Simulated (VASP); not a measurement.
All values below come from MS2 meta-GGA, VASP's PBE PAW potentials (set 64) (plane waves; VASP 6.6.1).

VASP ran on this input.

**POSCAR**
```
Ag2O
1
    4.7055778965     0.0000000000     0.0000000000
   -0.0000000000     4.7055778965     0.0000000000
    0.0000000000     0.0000000000     4.7055778965
Ag O
4 2
Direct
  0.7500000000   0.2500000000   0.7500000000
  0.2500000000   0.7500000000   0.7500000000
  0.7500000000   0.7500000000   0.2500000000
  0.2500000000   0.2500000000   0.2500000000
  0.0000000000   0.0000000000   0.0000000000
  0.5000000000   0.5000000000   0.5000000000
```

INCAR:
```
ALGO = Normal
EDIFF = 1E-6
EDIFFG = -0.02
ENCUT = 520
IBRION = 2
ISIF = 3
ISMEAR = 1
LASPH = .TRUE.
LCHARG = .FALSE.
LMAXMIX = 4
LMIXTAU = .TRUE.
LREAL = .FALSE.
LWAVE = .FALSE.
METAGGA = MS2
NELM = 100
NSW = 60
PREC = Accurate
SIGMA = 0.1
SYSTEM = Ag2O
```

**KPOINTS**
```
Automatic mesh
0
Gamma
6 6 6
0 0 0
```

POTCAR, in this order: Ag O (PBE.64 set). Program: vasp_std.

Q: Estimate the energy per atom (σ→0), volume per atom, band gap (on the k-mesh).

A: 
energy per atom (σ→0): -2.528 eV/atom
band gap (on the k-mesh): 0.05 eV
volume per atom: 17.58 Å³/atom

### OSZICAR
```
...
DAV:   4    -0.151681512345E+02    0.35258E-03   -0.17753E-03  1469   0.323E-01    0.868E-02
DAV:   5    -0.151678673197E+02    0.28391E-03   -0.29690E-03  1485   0.440E-01    0.901E-02
DAV:   6    -0.151682228301E+02   -0.35551E-03   -0.22675E-04  1427   0.138E-01    0.449E-02
DAV:   7    -0.151681910492E+02    0.31781E-04   -0.11121E-04  1454   0.648E-02    0.236E-02
DAV:   8    -0.151682527759E+02   -0.61727E-04   -0.10039E-04  1476   0.773E-02    0.679E-03
DAV:   9    -0.151682561621E+02   -0.33863E-05   -0.55845E-06  1325   0.188E-02    0.299E-03
DAV:  10    -0.151682562777E+02   -0.11550E-06   -0.33059E-08   663   0.137E-03
   3 F= -.15168256E+02 E0= -.15168433E+02  d E =-.430602E-02
```

The compound is Ag2O in the cuprite structure. This run relaxes it. Symmetry was kept, so distortions that lower it aren't found. The start is the result of an earlier pass.
